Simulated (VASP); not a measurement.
All values below come from LDA (Ceperley-Alder, Perdew-Zunger), VASP's LDA PAW potentials (set 64) (plane waves; VASP).

VASP ran on this input.

### INCAR
```
! general
SYSTEM   =  K2Se
PREC     =  Accurate
ENCUT    =  400   ! plane-wave cut-off (eV)
LREAL    =  .False.
LASPH    =  .True.
NBANDS   =  48

! electronic loop
EDIFF    =  1E-7
NELM     =  100
ALGO     =  Normal   ! blocked Davidson
LMAXMIX  =  4

! smearing
ISMEAR   =  0   ! Gaussian
SIGMA    =  0.01   ! width (eV)

! output
LWAVE    =  .False.
LCHARG   =  .False.
NEDOS    =  1001   ! DOS grid

! other
LOPTICS  =  .True.
CSHIFT   =  0.1
```

### POSCAR
```
K2Se
1.0
  0.0000000000   3.7344114883   3.7344114883
  3.7344114883   0.0000000000   3.7344114883
  3.7344114883   3.7344114883   0.0000000000
K Se
2 1
Cart
  1.8672057442   1.8672057442   1.8672057442
  5.6016172324   5.6016172324   5.6016172324
  3.7344114883   3.7344114883   7.4688229766
```

**KPOINTS**
```
Automatic mesh
0
Gamma
  7 7 7
```

POTCAR, in this order: K_sv Se (LDA.64 set). Program: vasp_std.

What will the output report for the number of irreducible k-points (NKPTS), largest plane-wave count, number of space-group operations, FFT grid (NGX, NGY, NGZ)?

| Item | Value |
|---|---|
| number of irreducible k-points (NKPTS) | 20 |
| largest plane-wave count | 1917 |
| number of space-group operations | 48 |
| FFT grid (NGX, NGY, NGZ) | 36 × 36 × 36 |

The structure comes from a computed database's K2Se entry (Fm-3m); how it stands against other phases isn't given here. It was relaxed first, which changed the volume by -8 %.
